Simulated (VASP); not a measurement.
OSZICAR of a VASP run on BaF2 (fluorite):

File OSZICAR:
```
       N       E                     dE             d eps       ncg     rms          rms(c)
DAV:   1     0.130726132362E+03    0.13073E+03   -0.13741E+04   512   0.144E+03
DAV:   2    -0.477310410367E+02   -0.17846E+03   -0.17250E+03   648   0.302E+02
DAV:   3    -0.541316497236E+02   -0.64006E+01   -0.63922E+01   728   0.662E+01
DAV:   4    -0.541957173892E+02   -0.64068E-01   -0.64051E-01   640   0.589E+00
DAV:   5    -0.541977743257E+02   -0.20569E-02   -0.20569E-02   736   0.611E-01    0.803E+00
DAV:   6    -0.459487651595E+02    0.82490E+01   -0.41533E+00   680   0.179E+01    0.364E+00
DAV:   7    -0.446124137109E+02    0.13364E+01   -0.17044E+00   528   0.142E+01    0.218E+00
DAV:   8    -0.483365193407E+02   -0.37241E+01   -0.11777E+00   528   0.129E+01    0.879E-01
DAV:   9    -0.446595408018E+02    0.36770E+01   -0.53941E-01   512   0.674E+00    0.926E-01
DAV:  10    -0.450239586198E+02   -0.36442E+00   -0.34635E-01   528   0.552E+00    0.306E-01
DAV:  11    -0.449083819329E+02    0.11558E+00   -0.58385E-02   512   0.236E+00    0.291E-01
DAV:  12    -0.450516460064E+02   -0.14326E+00   -0.76924E-02   512   0.287E+00    0.112E-01
DAV:  13    -0.450534184624E+02   -0.17725E-02   -0.13871E-03   600   0.449E-01    0.674E-02
DAV:  14    -0.450543644738E+02   -0.94601E-03   -0.90695E-04   576   0.271E-01    0.220E-02
DAV:  15    -0.450543590215E+02    0.54523E-05   -0.98056E-05   568   0.129E-01    0.130E-02
DAV:  16    -0.450542971321E+02    0.61889E-04   -0.30520E-05   592   0.799E-02    0.751E-03
DAV:  17    -0.450545737170E+02   -0.27658E-03   -0.81073E-05   512   0.111E-01    0.982E-03
DAV:  18    -0.450545735931E+02    0.12395E-06   -0.14511E-06   528   0.139E-02
   1 F= -.45054574E+02 E0= -.45054574E+02  d E =-.450546E+02
       N       E                     dE             d eps       ncg     rms          rms(c)
DAV:   1    -0.452300508725E+02   -0.17548E+00   -0.40756E+00   520   0.187E+01    0.331E+00
DAV:   2    -0.450684986455E+02    0.16155E+00   -0.80665E-01   512   0.708E+00    0.568E-01
DAV:   3    -0.450576609040E+02    0.10838E-01   -0.19125E-02   520   0.146E+00    0.295E-01
DAV:   4    -0.450429669525E+02    0.14694E-01   -0.21560E-02   664   0.177E+00    0.934E-02
DAV:   5    -0.450590341650E+02   -0.16067E-01   -0.97319E-03   512   0.132E+00    0.468E-02
DAV:   6    -0.450569313234E+02    0.21028E-02   -0.30403E-03   512   0.719E-01    0.311E-02
DAV:   7    -0.450608821016E+02   -0.39508E-02   -0.12882E-03   512   0.480E-01    0.220E-02
DAV:   8    -0.450612907559E+02   -0.40865E-03   -0.15477E-04   552   0.143E-01    0.803E-03
DAV:   9    -0.450612919313E+02   -0.11754E-05   -0.39260E-06   656   0.194E-02    0.550E-03
DAV:  10    -0.450612968335E+02   -0.49022E-05   -0.55398E-06   528   0.279E-02    0.945E-04
DAV:  11    -0.450613014782E+02   -0.46447E-05   -0.97543E-07   400   0.133E-02    0.795E-04
DAV:  12    -0.450613030793E+02   -0.16011E-05   -0.54653E-07   384   0.920E-03    0.236E-04
DAV:  13    -0.450613031432E+02   -0.63871E-07   -0.48509E-08   256   0.288E-03
   2 F= -.45061303E+02 E0= -.45061303E+02  d E =-.672955E-02
       N       E                     dE             d eps       ncg     rms          rms(c)
DAV:   1    -0.450672738912E+02   -0.59708E-02   -0.13456E-01   520   0.342E+00    0.606E-01
DAV:   2    -0.450618688803E+02    0.54050E-02   -0.27336E-02   512   0.130E+00    0.104E-01
DAV:   3    -0.450615265164E+02    0.34236E-03   -0.64436E-04   512   0.265E-01    0.544E-02
DAV:   4    -0.450608389007E+02    0.68762E-03   -0.70177E-04   688   0.309E-01    0.160E-02
DAV:   5    -0.450615443047E+02   -0.70540E-03   -0.29434E-04   512   0.223E-01    0.101E-02
DAV:   6    -0.450613386584E+02    0.20565E-03   -0.13146E-04   512   0.140E-01    0.634E-03
DAV:   7    -0.450615985685E+02   -0.25991E-03   -0.51883E-05   512   0.962E-02    0.456E-03
DAV:   8    -0.450616083556E+02   -0.97870E-05   -0.58312E-06   560   0.264E-02    0.132E-03
DAV:   9    -0.450616080884E+02    0.26718E-06   -0.16061E-07   424   0.455E-03
   3 F= -.45061608E+02 E0= -.45061608E+02  d E =-.703450E-02
```

### Question
Which electronic solver shows in the log?

### Answer
It is blocked Davidson (ALGO = Normal, or the opening steps of other solvers). The INCAR had ALGO = Normal.

### Question
Can the final energy be trusted as converged?

### Answer
The run converged. It stopped with EDIFF = 1E-6, NELM = 100, NSW = 60 and EDIFFG = -0.02 after 3 ionic steps (r2SCAN meta-GGA, plane waves, VASP's PBE PAW potentials (set 64)). Energy and stress use the plane-wave basis of the starting cell.

The compound is BaF2 in the fluorite structure. This run relaxes it. Symmetry was kept, so distortions that lower it aren't found. The start is the result of an earlier pass.
